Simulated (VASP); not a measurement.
A cell of V (bcc) near equilibrium:

```
CELL_PARAMETERS angstrom
     -1.49397     1.49397     1.49397
      1.49397    -1.49397     1.49397
      1.49397     1.49397    -1.49397
ATOMIC_POSITIONS crystal
  V  0.00000 0.00000 0.00000
```

All values below come from PBE GGA, VASP's PBE PAW potentials (set 64) (plane waves; VASP).

```json
[
 {"run": "as it is", "ΔE (meV/atom)": "0.0", "σxx": "1.63", "σyy": "1.63", "σzz": "1.63", "largest shear component, with its sign (GPa)": "0.00", "largest force (eV/Å)": "0.000"},
 {"run": "after one change", "ΔE (meV/atom)": "-0.9", "σxx": "-0.32", "σyy": "-0.32", "σzz": "0.07", "largest shear component, with its sign (GPa)": "0.00", "largest force (eV/Å)": "0.000"}
]
```
Stress is in GPa, positive when the cell is compressed.

Task: Which change was made?
A. isotropic strain of -0.5 %
B. biaxial strain of -4.0 % in the xy plane
C. biaxial strain of +0.5 % in the xy plane
D. biaxial strain of -0.5 % in the yz plane

Result: C, biaxial strain of +0.5 % in the xy plane

The compound is V in the bcc structure. The run is not spin-polarised, so no magnetic state was tried.
